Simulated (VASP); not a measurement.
Consider the following.

```xyz
2
Lattice="0.0000 2.9780 2.9372 2.9604 0.0000 2.9372 2.9604 2.9780 0.0000" Properties=species:S:1:pos:R:3 pbc="T T T"
Cd     0.0000     0.0000     0.0000
Se     1.5679     1.4890     1.4686
```

Level of theory: PBE GGA, VASP's PBE PAW potentials (set 64) (plane waves; VASP 6.6.1). Settings: 400 eV cut-off, 7×7×7 Γ-centred mesh, Gaussian smearing of 0.050 eV, potentials Cd Se.

Task: Estimate the energy per atom (σ→0), pressure, band gap (on the k-mesh) with the smallest direct gap where there is one.

Result: 
| Quantity | Value |
|---|---|
| band gap (on the k-mesh) | 0.75 eV |
| smallest direct gap (on the k-mesh) | 0.75 eV |
| energy per atom (σ→0) | -2.636 eV/atom |
| pressure | 8.83 GPa |

Total energies compare only between runs with the same potentials, cut-off and functional.

The compound is CdSe in the zinc blende structure, whereas wurtzite is the usual form. The cell was not relaxed at this level, atoms are displaced from their ideal sites.
